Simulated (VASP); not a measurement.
Data:

```
Al4Ba
1.0
   -2.29039     2.29039     5.65716
    2.29039    -2.29039     5.65716
    2.29039     2.29039    -5.65716
Ba Al
1 4
Direct
  0.00000   0.00000   0.00000
  0.75000   0.25000   0.50000
  0.25000   0.75000   0.50000
  0.38072   0.38072   0.00000
  0.61928   0.61928   0.00000
```

These are PBE GGA, VASP's PBE PAW potentials (set 64) (plane waves; VASP) values and carry that method's errors. Numerical set-up: 400 eV cut-off, Gaussian smearing of 0.050 eV, potentials Ba_sv Al.

Problem. Give the energies of bands 5 to 14 at the high-symmetry points, in eV from the Fermi level.

Solution. 
| band | Γ | X | P | N | M | S | R |
|---|---|---|---|---|---|---|---|
| 5 | -8.84 | -6.28 | -6.23 | -6.96 | -8.02 | -7.16 | -6.20 |
| 6 | -4.17 | -5.42 | -5.27 | -6.84 | -6.49 | -6.49 | -6.15 |
| 7 | -4.01 | -5.09 | -5.27 | -3.78 | -2.34 | -4.62 | -5.01 |
| 8 | -2.29 | -5.03 | -5.17 | -3.34 | -2.05 | -1.96 | -4.10 |
| 9 | -2.29 | -2.91 | -2.60 | -1.40 | -2.05 | -1.54 | -2.96 |
| 10 | -1.69 | -1.87 | -1.68 | -0.48 | -0.37 | -1.22 | -1.78 |
| 11 | -0.54 | -1.52 | -1.68 | -0.42 | -0.24 | -0.11 | -1.60 |
| 12 | 0.66 | 1.06 | 0.07 | -0.15 | 0.88 | 0.09 | 0.92 |
| 13 | 0.66 | 1.99 | 2.62 | 0.92 | 0.88 | 0.83 | 2.05 |
| 14 | 0.98 | 2.14 | 2.62 | 0.96 | 1.77 | 1.47 | 2.10 |

It has no gap at this level: it comes out as a metal or semimetal.

The compound is BaAl4 in the sg139 structure. It was relaxed first.
